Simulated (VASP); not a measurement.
Calculation: PBE GGA, VASP's PBE PAW potentials (set 64) (plane waves; VASP).

Input for VASP

File POSCAR:
```
MoPt2
1.0
 -1.3924238134   1.9804128681   4.1789418815
  1.3924238134  -1.9804128681   4.1789418815
  1.3924238134   1.9804128681  -4.1789418815
Mo Pt
1 2
Cart
  0.0000000000   0.0000000000   0.0000000000
  1.3924238134   1.9804128681   1.3631997517
  0.0000000000  -0.0000000000   2.8157421298
```

INCAR:
```
LEFG = .True.
LREAL = .False.   ! projection in real space or not
LCHARG = .True.
LORBIT = 11
ENCUT = 400   ! plane-wave cut-off (eV)
SYSTEM = MoPt2
NEDOS = 601
PREC = Accurate
ISIF = 2
GGA = PE   ! PBE
ISMEAR = -5
ALGO = Normal   ! blocked Davidson
EDIFF = 1E-7
NELM = 100   ! most electronic steps
LASPH = .True.   ! aspherical one-centre terms
LMAXMIX = 6   ! l cut-off of mixed one-centre charges
LWAVE = .False.
```

KPOINTS:
```
K-points
0
gamma
15 15 15
0 0 0
```

POTCAR, in this order: Mo_sv Pt (PBE.64 set). Program: vasp_std.

The resulting files:

OSZICAR:
```
       N       E                     dE             d eps       ncg     rms          rms(c)
DAV:   1     0.207790803516E+03    0.20779E+03   -0.15857E+04 21685   0.132E+03
DAV:   2    -0.195377632204E+02   -0.22733E+03   -0.21866E+03 24679   0.356E+02
DAV:   3    -0.258612312823E+02   -0.63235E+01   -0.61769E+01 26178   0.547E+01
DAV:   4    -0.259410953543E+02   -0.79864E-01   -0.79737E-01 23132   0.583E+00
DAV:   5    -0.259423771978E+02   -0.12818E-02   -0.12837E-02 25518   0.683E-01    0.206E+01
DAV:   6    -0.244771533132E+02    0.14652E+01   -0.34363E+00 22069   0.152E+01    0.860E+00
DAV:   7    -0.244160530007E+02    0.61100E-01   -0.15312E+00 24830   0.871E+00    0.345E+00
DAV:   8    -0.242618877962E+02    0.15417E+00   -0.50613E-01 24154   0.581E+00    0.239E+00
DAV:   9    -0.242545719030E+02    0.73159E-02   -0.31512E-02 26058   0.156E+00    0.655E-01
DAV:  10    -0.242534206814E+02    0.11512E-02   -0.22273E-03 23971   0.428E-01    0.585E-02
DAV:  11    -0.242534567048E+02   -0.36023E-04   -0.16201E-04 26202   0.989E-02    0.263E-02
DAV:  12    -0.242534420767E+02    0.14628E-04   -0.25663E-05 24102   0.409E-02    0.650E-03
DAV:  13    -0.242534422681E+02   -0.19139E-06   -0.72087E-07 23372   0.790E-03    0.207E-03
DAV:  14    -0.242534422413E+02    0.26767E-07   -0.28855E-08 12437   0.143E-03
   1 F= -.24253442E+02 E0= -.24253442E+02  d E =0.000000E+00
```

**OUTCAR**
```
------------------------ aborting loop because EDIFF is reached ----------------------------------------
  FORCE on cell =-STRESS in cart. coord.  units (eV):
  Direction    XX          YY          ZZ          XY          YZ          ZX
  --------------------------------------------------------------------------------------
  Total       -0.1790737      0.1190062      0.0420759      0.0000000      0.0000000      0.0000000
  in kB       -6.2242762      4.1364400      1.4624819      0.0000000      0.0000000      0.0000000
  external PRESSURE =      -0.2084514 kB  Pullay stress =       0.0000000 kB
  volume of cell :       46.09
      direct lattice vectors                 reciprocal lattice vectors
    -1.392423813  1.980412868  4.178941882     0.000000000  0.252472607  0.119647512
     1.392423813 -1.980412868  4.178941882     0.359086074  0.000000000  0.119647512
     1.392423813  1.980412868 -4.178941882     0.359086074  0.252472607  0.000000000
 POSITION                                       TOTAL-FORCE (eV/Angst)
 -----------------------------------------------------------------------------------
      0.00000      0.00000      0.00000        -0.000000      0.000000     -0.000000
      0.00000      0.00000      5.54214         0.000000     -0.000000      0.017130
      0.00000      0.00000      2.81574        -0.000000      0.000000     -0.017130
 -----------------------------------------------------------------------------------
    total drift:                                0.000000      0.000000     -0.000000
  FREE ENERGIE OF THE ION-ELECTRON SYSTEM (eV)
  ---------------------------------------------------
  free  energy   TOTEN  =       -24.2534422413 eV

  energy  without entropy=      -24.2534422413  energy(sigma->0) =      -24.25344224

 total charge

# of ion       s       p       d       tot
------------------------------------------
    1        2.319   6.183   3.773  12.275
    2        0.708   0.671   8.025   9.404
    3        0.708   0.671   8.025   9.404
--------------------------------------------------
tot          3.735   7.525  19.823  31.083

 Electric field gradients after diagonalization (V/A^2)
 (convention: |V_zz| > |V_xx| > |V_yy|)
----------------------------------------------------------------------
 ion       V_xx      V_yy      V_zz     asymmetry (V_yy - V_xx)/ V_zz
----------------------------------------------------------------------
   1     -12.140    -6.212    18.352       0.323
   2     -14.018    -9.477    23.495       0.193
   3     -14.018    -9.477    23.495       0.193
```
(Selected blocks of OUTCAR.)

The compound is MoPt2 in the sg71 structure. It was relaxed first.
